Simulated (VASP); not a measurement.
Level of theory: PBE GGA, VASP's PBE PAW potentials (set 64) (plane waves; VASP).

Input for VASP

File POSCAR:
```
C35Si36
1.0
  4.6409808259  -8.0384148410   0.0000000000
  4.6409808259   8.0384148410   0.0000000000
  0.0000000000   0.0000000000  10.1276834097
Si C
36 35
direct
  0.9995777835   0.9999354269   0.9999068758
  0.9982829215   0.9998855417   0.4993098004
  0.2221873115   0.1109790944   0.7519457398
  0.1089874282   0.2207896632   0.2495584708
  0.9997399402   0.3326475578   0.0000494135
  0.9985043947   0.3306699523   0.4992778934
  0.2221746468   0.4438392029   0.7520028569
  0.1107183065   0.5551669067   0.2504471311
  0.0001990571   0.6666874837   0.0002044072
  0.0001317510   0.6663276970   0.4998185694
  0.2217615498   0.7773255580   0.7507745548
  0.1107122272   0.8883339967   0.2505006337
  0.3330120323   0.9995303157   0.0001629211
  0.3324302101   0.9987194888   0.4997660527
  0.5552277107   0.1108412385   0.7520603438
  0.4434945323   0.2208181310   0.2496986204
  0.3327850664   0.3328836628   0.0013818677
  0.3270049696   0.3299094910   0.4948795313
  0.5553305148   0.4438540922   0.7611066763
  0.4433857263   0.5554669056   0.2495815198
  0.3329728020   0.6666659851   0.0000992097
  0.3321925358   0.6664122890   0.4998019724
  0.5551552658   0.7767193999   0.7519999134
  0.4439037811   0.8884116943   0.2503476449
  0.6670324842   0.9999249548   0.0000108401
  0.6677916515   0.9998820187   0.4993227257
  0.8885284617   0.1104777114   0.7512766536
  0.7781322729   0.2207346953   0.2495672324
  0.6667731291   0.3328176439   0.0015047646
  0.6692377552   0.3297601192   0.4950324693
  0.8882751205   0.4437833949   0.7521331194
  0.7781590193   0.5553314808   0.2496485306
  0.6666475403   0.6667366844   0.0014595358
  0.6680994567   0.6704831442   0.4951530871
  0.8880408021   0.7767467129   0.7519558017
  0.7779254911   0.8895709147   0.2496347105
  0.9996580589   0.9991999122   0.8128104485
  0.9994586878   0.9993253132   0.3130191247
  0.2244311300   0.1121023207   0.5627806209
  0.1103150212   0.2215278106   0.0621354889
  0.9997439155   0.3328405704   0.8129691755
  0.9996028224   0.3328820484   0.3130122616
  0.2243258319   0.4449463493   0.5628345628
  0.1107087126   0.5550354258   0.0622365764
  0.9995674670   0.6660539981   0.8133768375
  0.9996054878   0.6661882582   0.3131796164
  0.2215651542   0.7772690326   0.5619413181
  0.1107307118   0.8887007820   0.0622582601
  0.3329146463   0.9994972045   0.8133444383
  0.3329580805   0.9995939949   0.3131558977
  0.5538414683   0.1119365692   0.5628949414
  0.4441429438   0.2217251994   0.0621425370
  0.3316607040   0.3320975382   0.8149570317
  0.3329202061   0.3328641401   0.3108343566
  0.4439835621   0.5553132112   0.0620629549
  0.3328384615   0.6661031248   0.8133192572
  0.3329334829   0.6663670448   0.3131472708
  0.5535726295   0.7739974317   0.5628687576
  0.4444603092   0.8887548608   0.0620947695
  0.6660533358   0.9991797026   0.8129367864
  0.6661275524   0.9992671611   0.3130288443
  0.8882829996   0.1102766485   0.5622879095
  0.7779532548   0.2215354395   0.0621913063
  0.6670179609   0.3319209887   0.8151804266
  0.6662374260   0.3327633776   0.3109385553
  0.8869848520   0.4449312502   0.5629341230
  0.7777281891   0.5552798970   0.0621708024
  0.6669144259   0.6673448048   0.8151158717
  0.6658780555   0.6656683198   0.3109708174
  0.8862796868   0.7738658191   0.5628183030
  0.7777961161   0.8889851995   0.0622356590
```

**KPOINTS**
```
Automatic mesh
0
Gamma
1 1 1
0 0 0
```

**INCAR**
```
# general
SYSTEM      =  C35Si36
PREC        =  Normal
ENCUT       =  400
LREAL       =  Auto
LASPH       =  T
ISYM        =  0
NELECT      =  282.0

# electronic loop
EDIFF       =  1E-6
NELM        =  100
NELMIN      =  4
ALGO        =  Fast

# smearing
ISMEAR      =  0
SIGMA       =  0.05

# functional
GGA         =  PE

# spin
ISPIN       =  2
MAGMOM      =  71*0.0282
NUPDOWN     =  2

# output
LWAVE       =  T
LCHARG      =  F
LORBIT      =  11

# other
LHYPERFINE  =  T
```

POTCAR, in this order: Si C (PBE.64 set). Program: vasp_gam. Read from the step before: WAVECAR.

Output

**OUTCAR**
```
 ion  position               nearest neighbor table
   1  1.000  1.000  1.000-  40 1.89  71 1.89  37 1.89  48 1.90   3 3.08  27 3.08  35 3.09  25 3.09
                             5 3.09   4 3.09  33 3.09  17 3.09  36 3.09   9 3.10  13 3.10  12 3.11
   2  0.998  1.000  0.499-  62 1.88  38 1.89  70 1.93  39 1.93  18 3.06  34 3.06  26 3.07   6 3.07
                            36 3.09   4 3.09  12 3.10  10 3.10  27 3.11  14 3.11  35 3.12   3 3.13
   3  0.222  0.111  0.752-  53 1.89  49 1.89  37 1.89  39 1.92   1 3.08  13 3.08   7 3.09  15 3.09
                            19 3.09  17 3.09  27 3.09  11 3.10  35 3.10  14 3.12   2 3.13  18 3.14
   4  0.109  0.221  0.250-  38 1.89  42 1.89  40 1.90  54 1.90  18 3.04  28 3.07  36 3.07   6 3.09
                             5 3.09   1 3.09   2 3.09  17 3.09  12 3.09   8 3.10  16 3.10  20 3.11
   5  1.000  0.333  0.000-  40 1.89  63 1.89  41 1.89  44 1.90  31 3.08   7 3.08   1 3.09  27 3.09
                            25 3.09   4 3.09  17 3.09  29 3.09  28 3.09  21 3.10   9 3.10   8 3.10
   6  0.999  0.331  0.499-  62 1.88  42 1.89  43 1.93  66 1.93  30 3.05  18 3.05   2 3.07  26 3.07
                            28 3.09   4 3.09   8 3.10  27 3.11  22 3.11  10 3.11  31 3.13   7 3.13
   7  0.222  0.444  0.752-  53 1.89  56 1.89  41 1.89  43 1.92   5 3.08  21 3.09   3 3.09  23 3.09
                            17 3.09  19 3.09  27 3.10  11 3.10  31 3.10  22 3.12   6 3.13  18 3.14
   8  0.111  0.555  0.250-  46 1.90  57 1.90  42 1.90  44 1.91  20 3.09  32 3.09  22 3.09  10 3.09
                            12 3.09  24 3.09  28 3.10   4 3.10   6 3.10   9 3.10  21 3.10   5 3.10
   9  0.000  0.667  0.000-  48 1.89  45 1.89  44 1.89  67 1.90  35 3.08  31 3.09  21 3.09  13 3.09
                            11 3.09  32 3.09   1 3.10  33 3.10  29 3.10   5 3.10  12 3.10   8 3.10
  10  0.000  0.666  0.500-  47 1.89  46 1.89  70 1.89  66 1.89  22 3.08  14 3.08   8 3.09  12 3.09
                            30 3.10  32 3.10  34 3.10  11 3.10   2 3.10   6 3.11  35 3.12  31 3.12
  11  0.222  0.777  0.751-  49 1.90  45 1.90  56 1.90  47 1.91   9 3.09  21 3.09  13 3.09  35 3.09
                             3 3.10  15 3.10  31 3.10   7 3.10  23 3.10  22 3.10  14 3.10  10 3.10
  12  0.111  0.888  0.251-  46 1.90  38 1.90  50 1.90  48 1.91  16 3.09  32 3.09  14 3.09  10 3.09
                            24 3.09   8 3.09   4 3.09  36 3.09   2 3.10   9 3.10  13 3.10   1 3.11
  13  0.333  1.000  0.000-  49 1.89  52 1.89  59 1.89  48 1.89  15 3.08   3 3.08   9 3.09  21 3.09
                            16 3.09  11 3.09  17 3.10  29 3.10   1 3.10  25 3.10  24 3.10  12 3.10
  14  0.332  0.999  0.500-  47 1.89  50 1.89  39 1.89  51 1.89  22 3.08  10 3.08  12 3.09  24 3.09
                            16 3.10  18 3.10  30 3.10  11 3.10   2 3.11  26 3.11   3 3.12  15 3.12
  15  0.555  0.111  0.752-  64 1.89  60 1.89  49 1.89  51 1.92  13 3.08  25 3.08  31 3.09  19 3.09
                             3 3.09  29 3.09  27 3.10  11 3.10  23 3.10  14 3.12  26 3.13  30 3.14
  16  0.443  0.221  0.250-  50 1.89  54 1.89  65 1.89  52 1.90  18 3.07  30 3.08  24 3.09  17 3.09
                            12 3.09  29 3.09  13 3.09  14 3.10   4 3.10  32 3.11  28 3.11  20 3.11
  17  0.333  0.333  0.001-  53 1.89  55 1.89  40 1.89  52 1.89  19 3.02  20 3.09  16 3.09   5 3.09
                             7 3.09   4 3.09   1 3.09   3 3.09  13 3.10  21 3.10  33 3.10  29 3.10
  18  0.327  0.330  0.495-  54 1.86  43 1.88  39 1.88   4 3.04   6 3.05   2 3.06  16 3.07  20 3.08
                            14 3.10  22 3.10   7 3.14   3 3.14
  19  0.555  0.444  0.761-  68 1.88  53 1.88  64 1.88  17 3.02  29 3.02  33 3.02  35 3.09  23 3.09
                            15 3.09  31 3.09   3 3.09   7 3.09
  20  0.443  0.555  0.250-  57 1.89  69 1.89  54 1.89  55 1.90  34 3.07  18 3.08  17 3.09   8 3.09
                            33 3.09  24 3.09  21 3.09  22 3.10  36 3.10   4 3.11  16 3.11  32 3.11
  21  0.333  0.667  0.000-  56 1.89  59 1.89  44 1.89  55 1.89  23 3.08   7 3.09   9 3.09  13 3.09
                            11 3.09  20 3.09   5 3.10  33 3.10  25 3.10  17 3.10  24 3.10   8 3.10
  22  0.332  0.666  0.500-  47 1.89  57 1.89  58 1.89  43 1.89  10 3.08  14 3.08   8 3.09  24 3.09
                            34 3.10  18 3.10  20 3.10  11 3.10  26 3.11   6 3.11   7 3.12  23 3.12
  23  0.555  0.777  0.752-  68 1.89  60 1.89  56 1.89  58 1.92  21 3.08  25 3.09  35 3.09   7 3.09
                            33 3.09  19 3.09  27 3.10  11 3.10  15 3.10  22 3.12  26 3.13  34 3.14
  24  0.444  0.888  0.250-  57 1.89  50 1.90  61 1.90  59 1.91  16 3.09  20 3.09  14 3.09  12 3.09
                             8 3.09  22 3.09  28 3.09  36 3.10  26 3.10  21 3.10  13 3.10  25 3.11
  25  0.667  1.000  0.000-  63 1.89  71 1.89  60 1.89  59 1.90  15 3.08  27 3.08   1 3.09  23 3.09
                             5 3.09  28 3.09  33 3.09  36 3.09  29 3.09  21 3.10  13 3.10  24 3.11
  26  0.668  1.000  0.499-  62 1.88  61 1.89  58 1.93  51 1.93  30 3.06  34 3.06   2 3.07   6 3.07
                            36 3.09  28 3.09  24 3.10  22 3.11  14 3.11  27 3.11  23 3.13  15 3.13
  27  0.889  0.110  0.751-  37 1.89  41 1.89  60 1.89  62 1.91   1 3.08  25 3.08   5 3.09   3 3.09
                            31 3.09  15 3.10  35 3.10   7 3.10  23 3.10   6 3.11   2 3.11  26 3.11
  28  0.778  0.221  0.250-  42 1.89  61 1.89  63 1.90  65 1.90  30 3.04   4 3.07  36 3.07   6 3.09
                            29 3.09  25 3.09  26 3.09   5 3.09  24 3.09   8 3.10  32 3.11  16 3.11
  29  0.667  0.333  0.002-  64 1.89  67 1.89  63 1.89  52 1.89  19 3.02  32 3.08  28 3.09  16 3.09
                            31 3.09  25 3.09   5 3.09  15 3.09  13 3.10   9 3.10  33 3.10  17 3.10
  30  0.669  0.330  0.495-  65 1.87  66 1.88  51 1.88  28 3.04   6 3.05  26 3.06  32 3.08  16 3.08
                            10 3.10  14 3.10  15 3.14  31 3.14
  31  0.888  0.444  0.752-  64 1.89  41 1.89  45 1.89  66 1.92   5 3.08   9 3.09  29 3.09  15 3.09
                            35 3.09  19 3.09  27 3.09  11 3.10   7 3.10  10 3.12   6 3.13  30 3.14
  32  0.778  0.555  0.250-  46 1.89  65 1.89  69 1.89  67 1.90  34 3.08  30 3.08  29 3.08  33 3.09
                             8 3.09  12 3.09   9 3.09  10 3.10  36 3.10  28 3.11  16 3.11  20 3.11
  33  0.667  0.667  0.001-  68 1.89  71 1.89  67 1.89  55 1.89  19 3.02  36 3.09  32 3.09  20 3.09
                            35 3.09  23 3.09  25 3.09   1 3.09   9 3.10  21 3.10  17 3.10  29 3.10
  34  0.668  0.670  0.495-  69 1.87  58 1.88  70 1.88  36 3.05  26 3.06   2 3.06  20 3.07  32 3.08
                            22 3.10  10 3.10  23 3.14  35 3.15
  35  0.888  0.777  0.752-  68 1.89  37 1.89  45 1.89  70 1.92   9 3.08   1 3.09  23 3.09  19 3.09
                            33 3.09  31 3.09  11 3.09  27 3.10   3 3.10  10 3.12   2 3.12  34 3.15
  36  0.778  0.890  0.250-  61 1.89  38 1.89  71 1.90  69 1.90  34 3.05  28 3.07   4 3.07  33 3.09
                             2 3.09  26 3.09  25 3.09   1 3.09  12 3.09  24 3.10  20 3.10  32 3.10
  37  1.000  0.999  0.813-  35 1.89   3 1.89  27 1.89   1 1.89
  38  0.999  0.999  0.313-   2 1.89   4 1.89  36 1.89  12 1.90
...
```

**OSZICAR**
```
       N       E                     dE             d eps       ncg     rms          rms(c)
DAV:   1    -0.538513132430E+03   -0.53851E+03   -0.16623E-05   832   0.124E-02    0.337E-03
RMM:   2    -0.538513131738E+03    0.69237E-06   -0.54576E-06   712   0.557E-03    0.182E-03
RMM:   3    -0.538513131639E+03    0.99266E-07   -0.23427E-06   566   0.277E-03    0.901E-04
RMM:   4    -0.538513131681E+03   -0.41709E-07   -0.44087E-07   468   0.131E-03
   1 F= -.53851313E+03 E0= -.53849915E+03  d E =-.279650E-01  mag=     2.0000
```

**OUTCAR**
```
------------------------ aborting loop because EDIFF is reached ----------------------------------------
  FORCE on cell =-STRESS in cart. coord.  units (eV):
  Direction    XX          YY          ZZ          XY          YZ          ZX
  --------------------------------------------------------------------------------------
  Total      -25.3740969    -25.1479169    -25.5753872      0.2648695     -0.0031101      0.0306720
  in kB      -53.7998263    -53.3202648    -54.2266153      0.5615938     -0.0065943      0.0650328
  external PRESSURE =     -53.7822355 kB  Pullay stress =       0.0000000 kB
  volume of cell :      755.65
      direct lattice vectors                 reciprocal lattice vectors
     4.640980826 -8.038414841  0.000000000     0.107735847 -0.062201318  0.000000000
     4.640980826  8.038414841  0.000000000     0.107735847  0.062201318  0.000000000
     0.000000000  0.000000000 10.127683410     0.000000000  0.000000000  0.098739263
 POSITION                                       TOTAL-FORCE (eV/Angst)
 -----------------------------------------------------------------------------------
      9.27970      0.00287     10.12674        -0.002796      0.001019      0.009755
      9.27346      0.01288      5.05685         0.011678      0.000637      0.005141
      1.54622     -0.89394      7.61547         0.004798     -0.001740     -0.000836
      1.53049      0.89871      2.52745         0.003427     -0.005506      0.001322
      6.18358     -5.36237      0.00050        -0.012455      0.003141     -0.006174
      6.16867     -5.36833      5.05653         0.005327      0.005225      0.003740
      3.09096      1.78183      7.61605         0.004588     -0.004874     -0.001471
      3.09036      3.57266      2.53645        -0.007555     -0.001255      0.002967
      3.09501      5.35751      0.00207        -0.013198     -0.002607     -0.000644
      3.09303      5.35516      5.06200         0.004708     -0.000034      0.002660
      4.63674      4.46585      7.60361         0.006660     -0.012014     -0.004782
      4.63655      6.25085      2.53699        -0.009255     -0.002166     -0.002699
      6.18430      5.35775      0.00165         0.000421     -0.004138     -0.002004
      6.17784      5.35591      5.06147        -0.005104     -0.006957      0.011448
      3.09121     -3.57216      7.61663         0.005253      0.004282     -0.000739
      3.08306     -1.78997      2.52887         0.001102     -0.012544     -0.001363
      3.08936      0.00079      0.01400         0.005411     -0.006890      0.000628
      3.04873      0.02335      5.01198         0.017531     -0.010075      0.004291
      4.63720     -0.89609      7.70825        -0.001430     -0.000206      0.010375
      4.63566      0.90096      2.52768        -0.006912     -0.006120      0.000973
      4.63930      2.68236      0.00100        -0.002582     -0.007846      0.001181
      4.63451      2.68660      5.06184         0.005226     -0.006271      0.006737
      6.18120      1.78102      7.61602         0.003751      0.006835     -0.001943
      6.18325      3.57314      2.53544        -0.007968     -0.004964      0.007562
      7.73632      2.67593      0.00011        -0.003789      0.001577     -0.005293
      7.73964      2.66948      5.05698         0.012162      0.009195      0.002537
      4.63637     -6.25429      7.60869        -0.003968      0.005006     -0.008561
      4.63572     -4.48059      2.52754        -0.001045      0.009480      0.006712
      4.63908     -2.68447      0.01524        -0.004437      0.005395      0.002073
      4.63633     -2.72886      5.01353         0.000002      0.021805      0.004235
      6.18206     -3.57301      7.61737        -0.008919      0.012214     -0.008982
      6.18870     -1.79118      2.52836         0.001343      0.003365      0.002816
      6.18821      0.00072      0.01478        -0.005665     -0.002445     -0.002327
      6.21234      0.01916      5.01475         0.021257     -0.005981      0.003104
      7.72625     -0.89463      7.61557        -0.002024      0.004016     -0.004057
      7.73882      0.89745      2.52822         0.001493     -0.002585     -0.001881
      9.27666     -0.00368      8.23189         0.001684     -0.002807      0.005648
      9.27632     -0.00107      3.17016        -0.000283     -0.007585     -0.000380
      1.56185     -0.90295      5.69966         0.004289     -0.005344      0.003783
      1.54008      0.89397      0.62929        -0.004462      0.003088      0.002499
      6.18450     -5.36085      8.23349         0.006047      0.004197     -0.001273
      6.18404     -5.35938      3.17009         0.002202     -0.005753     -0.008801
      3.10608      1.77344      5.70021         0.015554     -0.002573     -0.001196
      3.08971      3.57168      0.63031        -0.007311     -0.013037      0.001292
      7.73012     -2.68092      8.23762        -0.001847      0.001769     -0.003785
      7.73092     -2.68015      3.17178        -0.002522      0.002286      0.001909
      4.63557      4.46698      5.69116         0.008144     -0.008767     -0.000799
      4.63834      6.25365      0.63053        -0.001485     -0.000575     -0.000393
      6.18370      5.35827      8.23729        -0.004590     -0.002834     -0.007258
      6.18435      5.35870      3.17154        -0.006237     -0.001788     -0.000415
      3.08986     -3.55221      5.70082         0.006390      0.013037     -0.001606
      3.09028     -1.78789      0.62936        -0.007635     -0.002042      0.004481
      3.08049      0.00351      8.25363        -0.002471      0.005831     -0.005340
      3.08989     -0.00045      3.14803         0.002536      0.002313      0.003260
      4.63772      0.89491      0.62855        -0.002252      0.004564      0.002479
      4.63607      2.67892      8.23704        -0.002826     -0.001921     -0.011045
      4.63773      2.68028      3.17146        -0.014971     -0.005165      0.001090
      6.16123      1.77187      5.70056        -0.001167     -0.002141      0.003474
      6.18743      3.57142      0.62888        -0.006520     -0.003913      0.014810
      7.72831      2.67781      8.23317        -0.002494      0.000933     -0.004588
      7.72906      2.67791      3.17026         0.002207      0.004795     -0.006253
      4.63430     -6.25394      5.69467        -0.005020      0.003111      0.000769
      4.63861     -4.47272      0.62985        -0.008925      0.006317      0.004069
      4.63606     -2.69365      8.25589         0.010351      0.006334     -0.021347
      4.63634     -2.68060      3.14909        -0.003526      0.007769      0.006691
      6.18140     -3.55341      5.70122        -0.009043      0.017287     -0.003046
      6.18646     -1.78813      0.62965        -0.004625     -0.005125     -0.001817
      6.19227      0.00346      8.25524         0.004649      0.005625     -0.009960
      6.17968     -0.00169      3.14941         0.010963     -0.005213      0.000075
      7.70470     -0.90363      5.70005         0.004123     -0.005395     -0.000781
      7.73550      0.89378      0.63030         0.004034      0.006750     -0.002746
 -----------------------------------------------------------------------------------
    total drift:                                0.036985      0.021050      0.133684
  FREE ENERGIE OF THE ION-ELECTRON SYSTEM (eV)
  ---------------------------------------------------
  free  energy   TOTEN  =      -538.5131316805 eV

  energy  without entropy=     -538.4851666993  energy(sigma->0) =     -538.49914919

 total charge

# of ion       s       p       d       tot
------------------------------------------
    1        0.692   0.961   0.000   1.653
    2        0.698   0.941   0.000   1.639
    3        0.695   0.957   0.000   1.652
    4        0.696   0.956   0.000   1.652
    5        0.692   0.961   0.000   1.654
    6        0.698   0.942   0.000   1.640
    7        0.695   0.957   0.000   1.652
    8        0.695   0.958   0.000   1.653
    9        0.693   0.961   0.000   1.654
   10        0.693   0.964   0.000   1.657
   11        0.694   0.956   0.000   1.650
   12        0.695   0.958   0.000   1.653
   13        0.692   0.961   0.000   1.653
...
```
(Selected blocks of OUTCAR.)

OUTCAR:
```
 val. band max:        9.3588504395   @ k =   0.0000   0.0000   0.0000

 cond. band min:       7.9002764981   @ k =   0.0000   0.0000   0.0000


 Fermi energy:         9.6227996549

 spin component 1

 k-point     1 :       0.0000    0.0000    0.0000
  band No.  band energies     occupation
      1      -7.3795      1.00000
      2      -6.2524      1.00000
      3      -6.1713      1.00000
      4      -5.6182      1.00000
      5      -5.6173      1.00000
      6      -5.5754      1.00000
      7      -5.5732      1.00000
      8      -5.5721      1.00000
      9      -5.3917      1.00000
     10      -4.5569      1.00000
     11      -4.5566      1.00000
     12      -4.5169      1.00000
     13      -4.5135      1.00000
     14      -4.5122      1.00000
     15      -4.4949      1.00000
     16      -4.4937      1.00000
     17      -4.4910      1.00000
     18      -4.4825      1.00000
     19      -4.4791      1.00000
     20      -4.4780      1.00000
     21      -4.0272      1.00000
     22      -3.7482      1.00000
     23      -3.0259      1.00000
     24      -3.0254      1.00000
     25      -2.9040      1.00000
     26      -2.7928      1.00000
     27      -2.7924      1.00000
     28      -2.7353      1.00000
     29      -2.7345      1.00000
     30      -2.7078      1.00000
     31      -2.6262      1.00000
     32      -2.6252      1.00000
     33      -2.5843      1.00000
     34      -2.5834      1.00000
     35      -2.5695      1.00000
     36      -0.5522      1.00000
     37       0.1332      1.00000
     38       0.3801      1.00000
     39       0.3817      1.00000
     40       0.6020      1.00000
     41       0.6037      1.00000
     42       0.6448      1.00000
     43       0.6470      1.00000
     44       0.6477      1.00000
     45       0.6981      1.00000
     46       0.7352      1.00000
     47       0.7361      1.00000
     48       0.8137      1.00000
     49       0.9430      1.00000
...
```

At this cut-off the stress carries a Pulay error, which pulls relaxed volumes low. The cell is charged, with a uniform compensating background.  The supercell is sampled at Γ alone, which is coarse: total energies, pressure and levels can be off, energies of defects by several tenths of an eV.

The cell is a supercell with a defect, built from SiC (4h): vac_C (a carbon vacancy), charge +2. NUPDOWN holds the moment at 2 μB, a triplet. The highest filled spin-up level (9.36 eV) lies above the lowest empty spin-down level (7.90 eV), so this is an excited state and not the ground state, which for this charge is a closed-shell singlet. The energy, forces and levels belong to the triplet.
